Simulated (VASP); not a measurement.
Runs of VASP 6.6.1 on IrS. It takes space group Fm-3m (No. 225, cubic). The conventional cell has a = 5.344 Å, b = 5.344 Å, c = 5.344 Å, α = 90.00°, β = 90.00°, γ = 90.00°. Ir (site symmetry m-3m) is surrounded by 6 S at 2.67 Å. S (site symmetry m-3m) has 6 Ir at 2.67 Å as nearest neighbours. The cell was built by a generator and needn't be a form met in nature.

```tsv
task	level	potentials or basis	k mesh	cutoff (eV)	screening parameter	grid for exact exchange (PRECFOCK)	mesh quality	gap on the mesh (eV)	pressure (GPa)
single point	HSE(alpha, omega)	VASP PAW PBE potentials, release 64 (Ir, S)	5 × 5 × 5	520	0.15	Fast	coarse	none	-26.8
single point	HSE(alpha, omega)	VASP PAW PBE potentials, release 64 (Ir, S)	5 × 5 × 5	520	0.1	Fast	coarse	none	-27.2
single point	HSE(alpha, omega)	VASP PAW PBE potentials, release 64 (Ir, S)	5 × 5 × 5	520	0.2	Fast	coarse	none	-26.6
single point	HSE(alpha, omega)	VASP PAW PBE potentials, release 64 (Ir, S)	5 × 5 × 5	520	0.6	Fast	coarse	none	(a)
single point	HSE(alpha, omega)	VASP PAW PBE potentials, release 64 (Ir, S)	5 × 5 × 5	520	0.3	Fast	coarse	none	(b)
single point	HSE(alpha, omega)	VASP PAW PBE potentials, release 64 (Ir, S)	5 × 5 × 5	520	0.4	Fast	coarse	none	-25.8
```

Alike in all rows: no spin polarisation; cell as given; smearing fermi-dirac 0.05 eV.

Q: Fill in the values left out.

A: (a) -25.1; (b) -26.2.

Caveats: all runs use coarse meshes; the PAW data sets were made with another functional, which shifts forces and pressure a little.

A k mesh can miss the band edges, and the runs leave out spin-orbit coupling on Ir.

A gap of «none» marks a metal or a gap under the smearing width.

Time and hardware: 6 timed runs behind this (HSE(alpha single point; inputs of 2 atoms) needed 4.7 to 12 min of wall time each (median 6.5 min), on one MPI rank of Intel Xeon Platinum 8259CL (Skylake/Cascade Lake). Launch command: `mpirun -np 1 vasp_std > vasp.out`. The hosts were shared with other jobs.
